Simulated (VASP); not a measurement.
Level of theory: HSE06 screened hybrid, VASP's PBE PAW potentials (set 64) (plane waves; VASP 6.6.1).

VASP ran on this input.

POSCAR:
```
Al36N35O
20.0384050
  0.2342136341  -0.4056699133   0.0000000000
  0.2342136341   0.4056699133   0.0000000000
  0.0000000000   0.0000000000   0.5000000058
Al N O
36 35 1
Cart
  0.0779009329  -0.0448746458   0.1248313863
  0.0777901280   0.0451604943   0.0000497190
  0.0776854213  -0.0449286519   0.3752493540
  0.0779017970   0.0450930873   0.2503043124
  0.1557951639   0.0900428001   0.1248317809
  0.1562485365   0.1802655461   0.0001661743
  0.1557229658   0.0902133940   0.3752653929
  0.1560554620   0.1802194461   0.2499074304
  0.2341730952   0.2253223693   0.1250141768
  0.2341736504   0.3153792695   0.0001315828
  0.2341289984   0.2252957591   0.3751235984
  0.2341113276   0.3155670661   0.2499163924
  0.1561493125  -0.1805732768   0.1248607282
  0.1556314374  -0.0905078053   0.4995216846
  0.1559597055  -0.1806556339   0.3752932004
  0.1541476904  -0.0912894842   0.2509392013
  0.2341523843  -0.0452161552   0.1208877242
  0.2340994455   0.0453957874   0.4995375508
  0.2340915839  -0.0451945142   0.3756193741
  0.2340710722   0.0470767415   0.2509360389
  0.3123597542   0.0900090526   0.1248294997
  0.3121207678   0.1802003617   0.0001691229
  0.3123716422   0.0902363833   0.3752785508
  0.3121132190   0.1802038302   0.2499200646
  0.2340615081  -0.3154423757   0.1251211489
  0.2341795021  -0.2255128259   0.0000531605
  0.2340071256  -0.3154746663   0.3751819652
  0.2341012069  -0.2253352340   0.2503438055
  0.3121913174  -0.1804855989   0.1248343160
  0.3126956024  -0.0904521954   0.4994999847
  0.3122702420  -0.1806573881   0.3752691907
  0.3140089500  -0.0912399048   0.2509260609
  0.3904394910  -0.0448792690   0.1248016089
  0.3904252911   0.0451563327   0.0000521772
  0.3905730097  -0.0449543361   0.3752524458
  0.3902327415   0.0450674744   0.2503189054
  0.0783428508  -0.0449542887   0.2205865628
  0.0778320073   0.0451265293   0.0957113856
  0.0779081419  -0.0450224082   0.4707846589
  0.0778361537   0.0451090393   0.3458614206
  0.1561254587   0.0897121323   0.2205741939
  0.1561344497   0.1802273450   0.0958607709
  0.1559580519   0.0901322095   0.4708100695
  0.1560750984   0.1801826152   0.3455099001
  0.2340937739   0.2253934290   0.2207556983
  0.2341732890   0.3154609465   0.0958765985
  0.2342022042   0.2253058579   0.4707440404
  0.2341384196   0.3154671865   0.3455325169
  0.1562411094  -0.1801151703   0.2205846798
  0.1559898800  -0.0902823187   0.0956832544
  0.1560213001  -0.1805411205   0.4708076184
  0.1562168990  -0.0900755773   0.3457483329
  0.2340639394   0.0449794568   0.0956980698
  0.2341376931  -0.0452362149   0.4712266110
  0.2340580336   0.0446635581   0.3457429839
  0.3120180951   0.0896824933   0.2205840303
  0.3121942094   0.1801771997   0.0958674754
  0.3122617418   0.0900889513   0.4708037605
  0.3121639009   0.1802008527   0.3455166225
  0.2340539805  -0.3154838228   0.2208390437
  0.2341827216  -0.2253602302   0.0957194024
  0.2340944204  -0.3154821010   0.4707504612
  0.2340990626  -0.2253386829   0.3459158739
  0.3119543052  -0.1800553774   0.2205845286
  0.3123498961  -0.0902109202   0.0956573718
  0.3123235162  -0.1804938603   0.4707988301
  0.3119705774  -0.0900648635   0.3457479181
  0.3898772682  -0.0449749178   0.2205680441
  0.3903266394   0.0451006714   0.0956969898
  0.3904377608  -0.0450082851   0.4707701498
  0.3902168060   0.0450733794   0.3458724052
  0.2340218339  -0.0451324913   0.2192166276
```

**KPOINTS**
```
Automatic
0
Gamma
 1 1 1
```

**INCAR**
```
LCHARG = .False.
ISMEAR = 0
HFSCREEN = 0.2
SYSTEM = Al36N35O
ENCUT = 400   # plane-wave cut-off (eV)
PREC = Normal
NELM = 50   # most electronic steps
PRECFOCK = Fast
ALGO = Normal
EDIFF = 1E-5   # SCF stop (eV)
ISIF = 0
LHFCALC = .True.
ISYM = 0
LREAL = Auto   # projection in real space or not
GGA = PE   # PBE
AEXX = 0.25
NELECT = 290.0
LASPH = .True.   # aspherical one-centre terms
NELMIN = 4
SIGMA = 0.05   # width (eV)
LWAVE = .False.
```

POTCAR, in this order: Al N O (PBE.64 set). Program: vasp_gam. Read from the step before: WAVECAR.

Output of the run:

OSZICAR:
```
       N       E                     dE             d eps       ncg     rms          rms(c)
DAV:   1    -0.613072616664E+03   -0.61307E+03   -0.17916E+01   428   0.857E+00    0.494E+01
DAV:   2    -0.613191369186E+03   -0.11875E+00   -0.37895E-01   418   0.147E+00    0.345E+01
DAV:   3    -0.613172179698E+03    0.19189E-01   -0.11865E-02   424   0.280E-01    0.214E+01
DAV:   4    -0.613164557928E+03    0.76218E-02   -0.33094E-03   416   0.126E-01    0.127E+01
DAV:   5    -0.613162020874E+03    0.25371E-02   -0.78043E-04   402   0.635E-02    0.742E+00
DAV:   6    -0.613161171220E+03    0.84965E-03   -0.28400E-04   402   0.426E-02    0.429E+00
DAV:   7    -0.613160892325E+03    0.27890E-03   -0.74218E-05   402   0.238E-02    0.247E+00
DAV:   8    -0.613160801962E+03    0.90363E-04   -0.29937E-05   274   0.151E-02    0.143E+00
DAV:   9    -0.613160774395E+03    0.27567E-04   -0.12554E-05   224   0.102E-02    0.825E-01
DAV:  10    -0.613160767956E+03    0.64387E-05   -0.48447E-06   210   0.617E-03
   1 F= -.61316077E+03 E0= -.61316077E+03  d E =-.134267E-13
```

### OUTCAR
```
------------------------ aborting loop because EDIFF is reached ----------------------------------------
  volume of cell :      764.49
      direct lattice vectors                 reciprocal lattice vectors
     4.693267657 -8.128978018  0.000000000     0.106535582 -0.061508347  0.000000000
     4.693267657  8.128978018  0.000000000     0.106535582  0.061508347  0.000000000
     0.000000000  0.000000000 10.019202615     0.000000000  0.000000000  0.099808342
  FREE ENERGIE OF THE ION-ELECTRON SYSTEM (eV)
  ---------------------------------------------------
  free  energy   TOTEN  =      -613.1607679559 eV

  energy  without entropy=     -613.1607679559  energy(sigma->0) =     -613.16076796

  exchange ACFDT corr.  =         0.00000000  see jH, gK, PRB 81, 115126
```
(Selected blocks of OUTCAR.)

The cell is charged, with a uniform compensating background. The supercell is sampled at Γ alone, which is coarse: total energies, pressure and levels can be off, energies of defects by several tenths of an eV.

The cell is a supercell with a defect, built from AlN (wurtzite): O_N, charge -1. The cell's shape comes from a PBE relaxation. The run is not spin-polarised, so no state with unpaired spins was tried.
